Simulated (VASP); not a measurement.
C (graphite) is relaxed at rising pressure, each step from the one before. Symmetry mostly holds the structure type, and other phases were not tried. The mesh follows the cell, and a change of mesh leaves a small step in the series.

Data:

C is taken in the hexagonal space group P6₃/mmc (No. 194), Pearson symbol hP4. Lattice parameters: a = b = 2.460 Å, c = 7.192 Å, α = β = 90.00°, γ = 120.00°. C1 on 2b has 3 C at 1.420 Å (trigonal planar). C2 on 2c sees 3 C at 1.420 Å (trigonal planar). (Neighbours: up to the widest gap in distance over summed covalent radii, below 1.35, at either atom.)

Computed with PBEsol GGA, VASP's PBE PAW potentials (set 64) (plane waves; VASP). Numerical set-up: 620 eV cut-off, 10×10×3 Γ-centred mesh, Gaussian smearing of 0.050 eV, potentials C.

Without a dispersion term in the relaxation, distances and binding between the weakly bound layers, chains or molecules are unreliable, and so is what depends on them.

```json
[
 {"P (GPa)": "0", "V (Å³/atom)": "9.42", "H − H(0) (eV/atom)": "0.000", "space group": "P6_3/mmc", "k-mesh": "10×10×3"},
 {"P (GPa)": "5", "V (Å³/atom)": "8.09", "H − H(0) (eV/atom)": "0.269", "space group": "P6_3/mmc", "k-mesh": "10×10×4"},
 {"P (GPa)": "10", "V (Å³/atom)": "?", "H − H(0) (eV/atom)": "?", "space group": "P6_3/mmc", "k-mesh": "10×10×4"},
 {"P (GPa)": "20", "V (Å³/atom)": "7.05", "H − H(0) (eV/atom)": "0.972", "space group": "P6_3/mmc", "k-mesh": "10×10×4"},
 {"P (GPa)": "30", "V (Å³/atom)": "6.70", "H − H(0) (eV/atom)": "1.402", "space group": "P6_3/mmc", "k-mesh": "10×10×4"},
 {"P (GPa)": "45", "V (Å³/atom)": "?", "H − H(0) (eV/atom)": "?", "space group": "P6_3/mmc", "k-mesh": "11×11×5"}
]
```

Question: Some entries are withheld; supply them.

Answer: 
- 45, V (Å³/atom): 6.29
- 45, H − H(0) (eV/atom): 2.005
- 10, V (Å³/atom): 7.59
- 10, H − H(0) (eV/atom): 0.515

Pressures at which the relaxation failed are left out.

The compound is C in the graphite structure.
